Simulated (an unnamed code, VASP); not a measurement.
CsSr2Mo3O10 in VASP and in the unnamed code

The input INCAR:

```
  ALGO = Fast
  EDIFF = 1E-6
  ENCUT = 520
  GGA = PE
  ISIF = 2
  ISMEAR = -1
  LASPH = T
  LCHARG = F
  LREAL = Auto
  LWAVE = F
  NBANDS = 80
  NELM = 80
  PREC = Accurate
  SIGMA = 0.1
```

Contents of KPOINTS:

```
k-points
0
Gamma
  9 9 3
```

POSCAR

```
CsSr2Mo3O10
1.0
    3.9588270000      0.0000000000      0.0000000000
    0.0000000000      3.9588270000      0.0000000000
    0.0000000000      0.0000000000     15.6156730000
Mo Cs O Sr
3 1 10 2
Direct
    0.0000000000      0.0000000000      0.2839000000
    0.0000000000      0.0000000000      0.7161000000
    0.0000000000      0.0000000000      0.0000000000
    0.5000000000      0.5000000000      0.5000000000
    0.0000000000      0.0000000000      0.1280000000
    0.0000000000      0.0000000000      0.8720000000
    0.0000000000      0.5000000000      0.0000000000
    0.5000000000      0.0000000000      0.0000000000
    0.0000000000      0.0000000000      0.3900000000
    0.0000000000      0.0000000000      0.6100000000
    0.0000000000      0.5000000000      0.2580000000
    0.5000000000      0.0000000000      0.2580000000
    0.0000000000      0.5000000000      0.7420000000
    0.5000000000      0.0000000000      0.7420000000
    0.5000000000      0.5000000000      0.1445000000
    0.5000000000      0.5000000000      0.8555000000
```

Input for the unnamed code:

```yaml
crystal:
  lattice:
    - [3.958827, 0.0, 0.0]
    - [0.0, 3.958827, 0.0]
    - [0.0, 0.0, 15.615673]
  atoms:
    - { symbol: Mo, position: [0.0, 0.0, 0.2839] }
    - { symbol: Mo, position: [0.0, 0.0, 0.7161] }
    - { symbol: Cs, position: [0.5, 0.5, 0.5] }
    - { symbol: Mo, position: [0.0, 0.0, 0.0] }
    - { symbol: O, position: [0.0, 0.0, 0.128] }
    - { symbol: O, position: [0.0, 0.0, 0.872] }
    - { symbol: O, position: [0.0, 0.5, 0.0] }
    - { symbol: O, position: [0.5, 0.0, 0.0] }
    - { symbol: Sr, position: [0.5, 0.5, 0.1445] }
    - { symbol: Sr, position: [0.5, 0.5, 0.8555] }
    - { symbol: O, position: [0.0, 0.0, 0.39] }
    - { symbol: O, position: [0.0, 0.0, 0.61] }
    - { symbol: O, position: [0.0, 0.5, 0.258] }
    - { symbol: O, position: [0.5, 0.0, 0.258] }
    - { symbol: O, position: [0.0, 0.5, 0.742] }
    - { symbol: O, position: [0.5, 0.0, 0.742] }
  symmetry: { tolerance: 0.0003 }
kpoints:
  mp_grid: { grid: [9, 9, 3], shift: [0, 0, 0] }
magnetization:
  spin_polarized: false
scf:
  occupations: { method: fermi_dirac }
  lower_state_search: "off"
  max_iter: 200
hamiltonian:
  pseudopotentials: { kind: paw }
  xc: pbe
basis:
  ecutwfc: 420
  fft_grid_basis: typed
output:
  forces: true
  stress: true
  eigenvalues: true
  populations: true
  elf: true
  write_potential: true
  volumetric_format: npy
  dos:
    e_range: [-12, 8]
    de: 0.05
    projected: { site_lists: { Cs: [Cs], Mo: [Mo], O: [O], Sr: [Sr] } }
checkpoint:
  read: saved_state
```

The cell was built by a generator and needn't be a form met in nature.

Alike in both runs: task single point; functional PBE; k mesh 9 × 9 × 3; no spin polarisation.

|  | VASP | unnamed code |
| --- | --- | --- |
| version | VASP 6.6.1 | unnamed code |
| potentials or method | VASP PAW PBE potentials, release 64 (Mo_sv, Cs_sv, O, Sr_sv) | PAW plane waves |
| plane-wave cutoff (eV) | 520 | 420 |
| occupations | fermi-dirac, width 0.1 eV | fermi-dirac |
| valence electrons in the cell | 131 | 131 |

```csv
,VASP,unnamed code,unnamed code less VASP
pressure (GPa),-1.8,-2.1,-0.32
largest component of the traceless stress (GPa),5.51,5.54,+0.029
rms of the force components (eV/Å),1.486,1.472,-0.0139
```

Caveats: an odd number of electrons without spin polarisation forces a metal; a magnetic or distorted state may lie lower. The runs have no spin-orbit coupling, so splittings on Cs are missing.
